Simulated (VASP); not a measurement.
# Be3Os2 (C2/m) in VASP: a series of runs

The runs below take Be3Os2 through single point, with PBE.

All numbers are computed with VASP 6.6.1; they aren't measurements. Logs are shortened: lines on timing, memory, paths and dates and some standing lists are left out, and cuts for length are marked.

## Step 1: Starting point

The structure is monoclinic, space group C2/m (No. 12). Conventional cell: a = 11.007 Å, b = 2.815 Å, c = 7.353 Å, α = 90.00°, β = 117.64°, γ = 90.00°. Be (site symmetry m) has 3 Os at 2.03 to 2.06 Å as nearest neighbours. Be (site symmetry m) has 4 Os at 1.99 to 2.24 Å as nearest neighbours. Around Be (site symmetry m) lie 3 Os at 1.98 to 2.02 Å. Around Os (site symmetry m) lie 5 Be at 2.02 to 2.24 Å. Os (site symmetry m) is surrounded by 5 Be at 1.98 to 2.06 Å.

The cell was built by a generator and needn't be a form met in nature.

## Step 2: Single point, PBE

INCAR

```
ALGO = Fast ; EDIFF = 1E-6
ENCUT = 520 ; GGA = PE
ISIF = 2 ; ISMEAR = 0
LASPH = True ; LCHARG = False
LREAL = False ; LWAVE = False
NBANDS = 33 ; NELM = 80
PREC = Accurate ; SIGMA = 0.2233
```

KPOINTS

```
k-points
0
Gamma
  7 7 7
```

POSCAR

```
Be3Os2
1.0
    0.0000000000      2.8147500000      0.0000000000
    5.5033960000     -1.4073750000      0.0000000000
   -2.0922150000      1.4073750000     -6.5139090000
Be Os
6 4
Direct
    0.6590500000      0.8064500000      0.4883500000
    0.3409500000      0.1935500000      0.5116500000
    0.7692500000      0.6560500000      0.1175500000
    0.2307500000      0.3439500000      0.8824500000
    0.9503500000      0.6316900000      0.7309900000
    0.0496500000      0.3683100000      0.2690100000
    0.4098300000      0.7677400000      0.9480800000
    0.5901700000      0.2322600000      0.0519200000
    0.1369000000      0.9807200000      0.7069200000
    0.8631000000      0.0192800000      0.2930800000
```

Potentials or basis: VASP PAW PBE potentials, release 64 (Be, Os).

On the command line:

```sh
cat potpaw_PBE.64/Be/POTCAR potpaw_PBE.64/Os/POTCAR > POTCAR
mpirun -np 1 vasp_std > vasp.out
```

OUTCAR:

```text
EDIFF = 1E-6
   ENCUT = 520
   GGA = PE
   ISIF = 2
   ISMEAR = 0
   LASPH = True
   LREAL = False
   NELM = 80
   PREC = Accurate

 ion  position               nearest neighbor table
   1  0.659  0.806  0.488-  10 2.03   9 2.06   9 2.06
   2  0.341  0.194  0.512-   9 2.03  10 2.06  10 2.06
   3  0.769  0.656  0.118-  10 1.99   7 2.03   7 2.03   8 2.24
   4  0.231  0.344  0.882-   9 1.99   8 2.03   8 2.03   7 2.24
   5  0.950  0.632  0.731-   9 1.98   7 2.02   7 2.02
   6  0.050  0.368  0.269-  10 1.98   8 2.02   8 2.02
   7  0.410  0.768  0.948-   5 2.02   5 2.02   3 2.03   3 2.03   4 2.24   8 2.44   9 2.69   9 2.69
                            10 2.73  10 2.73
   8  0.590  0.232  0.052-   6 2.02   6 2.02   4 2.03   4 2.03   3 2.24   7 2.44  10 2.69  10 2.69
                             9 2.73   9 2.73
   9  0.137  0.981  0.707-   5 1.98   4 1.99   2 2.03   1 2.06   1 2.06   7 2.69   7 2.69   8 2.73
                             8 2.73  10 3.23  10 3.23
  10  0.863  0.019  0.293-   6 1.98   3 1.99   1 2.03   2 2.06   2 2.06   8 2.69   8 2.69   7 2.73
                             7 2.73   9 3.23   9 3.23

  LATTYP: Found a base centered monoclinic cell.
 ALAT       =    11.0067920000
 B/A-ratio  =     0.2557284629
 C/A-ratio  =     0.6680455027
 COS(beta)  =    -0.4639145138

  Lattice vectors:

 A1 = (  -5.5033960000,  -1.4073750000,   0.0000000000)
 A2 = (  -5.5033960000,   1.4073750000,   0.0000000000)
 A3 = (   3.4111810000,   0.0000000000,  -6.5139090000)

Analysis of symmetry for initial positions (statically):
=====================================================================
 Subroutine PRICEL returns:
 Original cell was already a primitive cell.

 Routine SETGRP: Setting up the symmetry group for a
 base centered monoclinic supercell.

 Subroutine GETGRP returns: Found  4 space group operations
 (whereof  4 operations were pure point group operations)
 out of a pool of  4 trial point group operations.

The static configuration has the point symmetry C_2h.

Analysis of symmetry for dynamics (positions and initial velocities):
=====================================================================
 Subroutine PRICEL returns:
 Original cell was already a primitive cell.

 Routine SETGRP: Setting up the symmetry group for a
 base centered monoclinic supercell.

 Subroutine GETGRP returns: Found  4 space group operations
 (whereof  4 operations were pure point group operations)
 out of a pool of  4 trial point group operations.

The dynamic configuration has the point symmetry C_2h.

 Subroutine INISYM returns: Found  4 space group operations
 (whereof  4 operations are pure point group operations),
 and found     1 'primitive' translations

----------------------------------------------------------------------------------------

                                     Primitive cell

  volume of cell :     100.9049

  direct lattice vectors                    reciprocal lattice vectors
     0.000000000  2.814750000  0.000000000     0.090852993  0.355271338  0.047577577
     5.503396000 -1.407375000  0.000000000     0.181705987  0.000000000 -0.058362496
    -2.092215000  1.407375000 -6.513909000     0.000000000  0.000000000 -0.153517650

  length of vectors
     2.814750000  5.680499267  6.984917928     0.369777793  0.190848753  0.153517650

  position of ions in fractional coordinates (direct lattice)
     0.659050000  0.806450000  0.488350000
     0.340950000  0.193550000  0.511650000
     0.769250000  0.656050000  0.117550000
     0.230750000  0.343950000  0.882450000
     0.950350000  0.631690000  0.730990000
     0.049650000  0.368310000  0.269010000
     0.409830000  0.767740000  0.948080000
     0.590170000  0.232260000  0.051920000
     0.136900000  0.980720000  0.706920000
     0.863100000  0.019280000  0.293080000

  ion indices of the primitive-cell ions
   primitive index   ion index
                 1           1
                 2           2
                 3           3
                 4           4
                 5           5
                 6           6
                 7           7
                 8           8
                 9           9
                10          10

----------------------------------------------------------------------------------------

 KPOINTS: k-points

Automatic generation of k-mesh.
 Grid dimensions read from file:
 generate k-points for:    7    7    7

 Generating k-lattice:

  Cartesian coordinates                     Fractional coordinates (reciprocal lattice)
     0.012978999  0.050753048  0.006796797     0.142857143  0.000000000  0.000000000
     0.025957998  0.000000000 -0.008337499     0.000000000  0.142857143  0.000000000
     0.000000000  0.000000000 -0.021931093     0.000000000  0.000000000  0.142857143

  Length of vectors
     0.052825399  0.027264108  0.021931093

  Shift w.r.t. Gamma in fractional coordinates (k-lattice)
     0.000000000  0.000000000  0.000000000

 Subroutine IBZKPT returns following result:
 ===========================================

 Found    100 irreducible k-points:

 Following reciprocal coordinates:
            Coordinates               Weight
  0.000000  0.000000  0.000000      1.000000
  0.142857 -0.000000 -0.000000      4.000000
  0.285714  0.000000 -0.000000      4.000000
  0.428571  0.000000 -0.000000      4.000000
  0.000000  0.142857  0.000000      2.000000
  0.142857  0.142857  0.000000      4.000000
[... 16 lines left out ...]
 -0.428571  0.428571  0.000000      4.000000
 -0.285714  0.428571  0.000000      4.000000
 [... further k-points ...]
   k-points           NKPTS =    100   k-points in BZ     NKDIM =    100   number of bands    NBANDS=     33
   number of dos      NEDOS =    301   number of ions     NIONS =     10
   total plane-waves  NPLWV =  54432
   dimension x,y,z NGX =    24 NGY =   42 NGZ =   54
   dimension x,y,z NGXF=    48 NGYF=   84 NGZF=  108
   ions per type =               6   4
   NGX,Y,Z   is equivalent  to a cutoff of  14.17, 12.29, 12.85 a.u.
   NGXF,Y,Z  is equivalent  to a cutoff of  28.35, 24.58, 25.70 a.u.
 SYSTEM =  unknown system
   PREC   = accura    normal or accurate (medium, high low for compatibility)
   ISTART =      0    job   : 0-new  1-cont  2-samecut
   ICHARG =      2    charge: 1-file 2-atom 10-const
   ISPIN  =      1    spin polarized calculation?
   LNONCOLLINEAR =      F non collinear calculations
   LSORBIT =      F    spin-orbit coupling
   LASPH  =      T    aspherical Exc in radial PAW
   ENCUT  =  520.0 eV  38.22 Ry    6.18 a.u.   5.23 10.56 12.99*2*pi/ulx,y,z
   NELM   =     80;   NELMIN=  2; NELMDL= -5     # of ELM steps
   EDIFF  = 0.1E-05   stopping-criterion for ELM
   LREAL  =      F    real-space projection
   EDIFFG = 0.1E-04   stopping-criterion for IOM
   NSW    =      0    number of steps for IOM
   IBRION =     -1    ionic relax: 0-MD 1-quasi-New 2-CG
   NFREE  =      0    steps in history (QN), initial steepest desc. (CG)
   ISIF   =      2    stress and relaxation
   ISYM   =      2    0-nonsym 1-usesym 2-fastsym
   POTIM  = 0.5000    time-step for ionic-motion
   TEBEG  =    0.0;   TEEND  =   0.0 temperature during run
   PSTRESS=    0.0 pullay stress
   NELECT =      44.0000    total number of electrons
   NUPDOWN=      -1.0000    fix difference up-down
   EMIN   =  10.00;   EMAX   =-10.00  energy-range for DOS
   EFERMI =   0.00;   METHOD = LEGACY
   ISMEAR =     0;   SIGMA  =   0.22  broadening in eV -4-tet -1-fermi 0-gaus
   EFERMI_NEDOS =   21; number of points for ismear=-14 and -15
   IALGO  =     68    algorithm
   IMIX   =      4    mixing-type and parameters
     AMIX     =   0.40;   BMIX     =  1.00
     AMIX_MAG =   1.60;   BMIX_MAG =  1.00
  volume/ion in A,a.u.               =      10.09        68.09
  Fermi-wavevector in a.u.,A,eV,Ry     =   1.241428  2.345959 20.968539  1.541144
  Thomas-Fermi vector in A             =   2.375826
   LORBIT       =      0    0 simple, 1 ext, 2 COOP (PROOUT), +10 PAW based schemes
   GGA     = PE    functional components
   LHFCALC =     F    Hartree Fock is set to
   AEXX    =    0.0000 exact exchange contribution
   IVDW    =     0    specifies the selected vdW correction
   LEPSILON=     F    determine dielectric tensor
   LRPA    =     F    only Hartree local field effects (RPA)
 non-spin polarized calculation
 RMM-DIIS sequential band-by-band and
 Gauss-broadening in eV      SIGMA  =   0.22
  energy-cutoff  :      520.00
  volume of cell :      100.90
 maximum number of plane-waves:      2739
 NGX is ok and might be reduce to    24
   NGX = 11   NGY = 21   NGZ = 25

 number of electron      44.0000000 magnetization

 Free energy of the ion-electron system (eV)
  ---------------------------------------------------
  ext. energy  EPLUGINS =         0.00000000
  ---------------------------------------------------
  free energy    TOTEN  =       -55.11446668 eV

  energy without entropy =      -55.00234357  energy(sigma->0) =      -55.05840513

 E-fermi :   8.0272     XC(G=0): -12.3209

 val. band max:        8.0265545718   @ k =   0.0000   0.1429   0.0000
 cond. band min:       8.0312357159   @ k =   0.4286   0.1429   0.1429
 fundamental gap:      0.0046811441
 Fermi energy:         8.0272247802

 k-point     1 :       0.0000    0.0000    0.0000
  band No.  band energies     occupation
      1      -2.8162      2.00000
      2      -0.1942      2.00000
      3       0.1104      2.00000
      4       0.6401      2.00000
      5       1.5470      2.00000
      6       1.6704      2.00000
[... 25 lines left out ...]
     32      15.9080      0.00000
     33      15.9290      0.00000

 k-point     2 :       0.1429   -0.0000   -0.0000
  band No.  band energies     occupation
      1      -2.2768      2.00000
      2       0.2943      2.00000
      3       0.6387      2.00000
      4       1.1278      2.00000
      5       1.5263      2.00000
      6       2.0428      2.00000
[... 25 lines left out ...]
     32      14.9671      0.00000
     33      15.5037      0.00000

 k-point     3 :       0.2857    0.0000   -0.0000
  band No.  band energies     occupation
      1      -0.9017      2.00000
      2       0.7601      2.00000
      3       1.3998      2.00000
      4       1.6276      2.00000
      5       2.0042      2.00000
      6       2.0521      2.00000
[... 25 lines left out ...]
     32      14.1677      0.00000
     33      15.0644      0.00000

 k-point     4 :       0.4286    0.0000   -0.0000
  band No.  band energies     occupation
      1       0.5434      2.00000
      2       0.7295      2.00000
      3       0.9362      2.00000
      4       1.3892      2.00000
      5       1.5151      2.00000
      6       1.8684      2.00000
[... 25 lines left out ...]
     32      13.0815      0.00000
     33      13.8915      0.00000

 k-point     5 :       0.0000    0.1429    0.0000
  band No.  band energies     occupation
      1      -2.7187      2.00000
      2      -0.2716      2.00000
      3       0.0870      2.00000
      4       0.6308      2.00000
      5       1.3963      2.00000
      6       1.6318      2.00000
[... 604 lines left out ...]
 k-point    22 :       0.4286    0.4286   -0.0000
  band No.  band energies     occupation
      1       0.4631      2.00000
      2       0.6356      2.00000
      3       0.9388      2.00000
      4       1.4593      2.00000
      5       1.5475      2.00000
      6       2.0702      2.00000
[... 25 lines left out ...]
     32      13.2465      0.00000
     33      13.5966      0.00000

 k-point    23 :      -0.4286    0.4286    0.0000
  band No.  band energies     occupation
      1       0.4583      2.00000
      2       0.6850      2.00000
      3       0.8111      2.00000
      4       1.4051      2.00000
      5       1.5548      2.00000
      6       2.2367      2.00000
[... 25 lines left out ...]
     32      13.1216      0.00000
     33      13.6539      0.00000

 k-point    24 :      -0.2857    0.4286    0.0000
  band No.  band energies     occupation
      1      -0.5496      2.00000
      2       0.5152      2.00000
      3       0.9162      2.00000
      4       1.8951      2.00000
      5       2.1040      2.00000
      6       2.1450      2.00000
[... 25 lines left out ...]
     32      14.1596      0.00000
     33      15.2055      0.00000

 [... further k-points ...]
[... 5 lines left out ...]
  --------------------------------------------------------------------------------------
  -------------------------------------------------------------------------------------
  Total       59.7380724     37.5802326     44.2438343      0.0000000      0.0000000     -2.1673841
  in kB      948.5265862    596.7023760    702.5076542      0.0000000      0.0000000    -34.4139235
  external PRESSURE =     749.2455388 kB  Pullay stress =       0.0000000 kB

 VOLUME and BASIS-vectors are now :
 -----------------------------------------------------------------------------
  energy-cutoff  :      520.00
  volume of cell :      100.90
      direct lattice vectors                 reciprocal lattice vectors
     0.000000000  2.814750000  0.000000000     0.090852993  0.355271338  0.047577577
     5.503396000 -1.407375000  0.000000000     0.181705987  0.000000000 -0.058362496
    -2.092215000  1.407375000 -6.513909000     0.000000000  0.000000000 -0.153517650

 POSITION                                       TOTAL-FORCE (eV/Angst)
 -----------------------------------------------------------------------------------
      3.41648      1.40738     -3.18107        -4.535500      0.000000      1.789331
     -0.00530      1.40738     -3.33284         4.535500     -0.000000     -1.789331
      3.36456      1.40737     -0.76571        -6.287948      0.000000     -2.039594
      0.04662      1.40738     -5.74820         6.287948     -0.000000      2.039594
      1.94705      2.81475     -4.76160        -5.367211      0.000000      5.087060
      1.46413     -0.00000     -1.75231         5.367211     -0.000000     -5.087060
      2.24159      1.40737     -6.17571         1.318263      0.000000      0.063257
      1.16959      1.40738     -0.33820        -1.318263     -0.000000     -0.063257
      3.91826     -0.00000     -4.60481        -0.513882     -0.000000     -0.979465
     -0.50708      2.81475     -1.90910         0.513882      0.000000      0.979465
 -----------------------------------------------------------------------------------
    total drift:                                0.000000     -0.000000     -0.000000

  FREE ENERGIE OF THE ION-ELECTRON SYSTEM (eV)
  ---------------------------------------------------
  free  energy   TOTEN  =       -55.1144666840 eV

  energy  without entropy=      -55.0023435735  energy(sigma->0) =      -55.05840513
```

It took 5.9 min on 1 thread of Intel Xeon Platinum 8259CL at 2.50GHz (Skylake/Cascade Lake), shared host; peak memory 0.41 GiB.

Results:

* Free energy: -55.1145 eV
* Pressure: 74.9 GPa
* Largest force: 7.395 eV/Å
* Band gap on the k mesh: none (metal or under the smearing width)

Forces in eV/Å, atoms in the order of the input:
```
Be  -4.535  0.000  1.789
Be   4.535  0.000 -1.789
Be  -6.288  0.000 -2.040
Be   6.288  0.000  2.040
Be  -5.367  0.000  5.087
Be   5.367  0.000 -5.087
Os   1.318  0.000  0.063
Os  -1.318  0.000 -0.063
Os  -0.514  0.000 -0.979
Os   0.514  0.000  0.979
```

Levels at points of the mesh, in eV from the Fermi level:
```tsv
k point	band 20	band 21	band 22	band 23	band 24	band 25
(0.00, 0.00, 0.00)	-1.17	-0.84	-0.50	-0.28	-0.02	0.81
```

Caveat: the pressure on the cell as given is tens of GPa; forces of over 1 eV/Å show positions far from the minimum, so gaps and moduli don't describe the material at rest.

## Step 3: Single point, PBE

INCAR

```
PREC = Accurate ; ENCUT = 520
EDIFF = 1E-6 ; ISMEAR = 0
SIGMA = 0.2233 ; LREAL = False
LASPH = True ; NELM = 80
ALGO = Fast ; ISIF = 2
LWAVE = False ; LCHARG = False
GGA = PE ; NBANDS = 33
ISYM = 0
```

KPOINTS

```
regular mesh
0
Gamma
  7 7 7
```

POSCAR is that of step 2.

Potentials or basis: VASP PAW PBE potentials, release 64 (Be, Os).

On the command line:

```sh
cat potpaw_PBE.64/Be/POTCAR potpaw_PBE.64/Os/POTCAR > POTCAR
mpirun -np 1 vasp_std > vasp.out
```

Run time: 10 min. Hardware: 1 thread of Intel Xeon Platinum 8259CL at 2.50GHz (Skylake/Cascade Lake), shared host; peak memory 0.56 GiB.

Results (log left out):

```yaml
Free_energy: -55.1145 eV
Pressure: 75.0 GPa
Largest_force: 7.393 eV/Å
Band_gap_on_the_k_mesh: none (metal or under the smearing width)
```

Forces on the atoms (eV/Å):
```
Be  -4.535  0.000  1.789
Be   4.535  0.000 -1.789
Be  -6.286  0.000 -2.040
Be   6.286  0.000  2.040
Be  -5.366  0.000  5.086
Be   5.366  0.000 -5.086
Os   1.319  0.000  0.064
Os  -1.318  0.000 -0.063
Os  -0.514  0.000 -0.980
Os   0.514  0.000  0.979
```

Stress tensor (GPa, compression positive):
```
94.95  0.00 -3.45
 0.00 59.73  0.00
-3.45  0.00 70.34
```

Levels at points of the mesh, in eV from the Fermi level:
```csv
k point,band 20,band 21,band 22,band 23,band 24,band 25
"(0.00, 0.00, 0.00)",-1.17,-0.84,-0.50,-0.28,-0.02,0.81
```

Caveat: the pressure on the cell as given is tens of GPa; forces of over 1 eV/Å show positions far from the minimum, so gaps and moduli don't describe the material at rest. The run has no spin-orbit coupling, so splittings on Os are missing.

## Step 4: Single point, PBE

INCAR

```
SYSTEM = Be3Os2
PREC = Accurate
ENCUT = 520
EDIFF = 1E-7
ISMEAR = 0
SIGMA = 0.2233
LREAL = .FALSE.
LASPH = .TRUE.
NELM = 60
ALGO = Normal
ISIF = 2
LWAVE = .FALSE.
LCHARG = .FALSE.
GGA = PE
NBANDS = 33
```

KPOINTS

```
Automatic mesh
0
Gamma
  7 7 7
  0.5 0.5 0.5
```

POSCAR is that of step 3.

On the command line:

```sh
cat potpaw_PBE.64/Be/POTCAR potpaw_PBE.64/Os/POTCAR > POTCAR
mpirun -np 1 vasp_std > vasp.out
```

Wall time 9.5 min (1 thread of Intel Xeon Platinum 8259CL at 2.50GHz (Skylake/Cascade Lake), shared host); peak memory 0.55 GiB.

The run converged. Its results:

```
Free energy            : -55.0782 eV
Pressure               : 75.1 GPa
Largest force          : 7.405 eV/Å
Band gap on the k mesh : none (metal or under the smearing width)
```

Forces on the atoms (eV/Å):
```
Be  -4.500  0.000  1.789
Be   4.500  0.000 -1.789
Be  -6.324  0.000 -2.067
Be   6.324  0.000  2.067
Be  -5.359  0.000  5.111
Be   5.359  0.000 -5.111
Os   1.340  0.000 -0.026
Os  -1.340  0.000  0.026
Os  -0.505  0.000 -1.089
Os   0.505  0.000  1.089
```

Stress tensor (GPa, compression positive):
```
95.10  0.00 -3.20
 0.00 59.90  0.00
-3.20  0.00 70.16
```

Levels at points of the mesh, in eV from the Fermi level:
| k point | band 18 | band 19 | band 20 | band 21 | band 22 | band 23 | band 24 | band 25 | band 26 | band 27 |
| --- | --- | --- | --- | --- | --- | --- | --- | --- | --- | --- |
| (0.50, 0.50, 0.50) | -1.01 | -0.76 | -0.64 | -0.21 | 0.34 | 1.32 | 1.66 | 1.84 | 2.57 | 2.82 |

Caveat: the pressure on the cell as given is tens of GPa; forces of over 1 eV/Å show positions far from the minimum, so gaps and moduli don't describe the material at rest. Spin-orbit coupling is left out, which matters for the levels of Os.
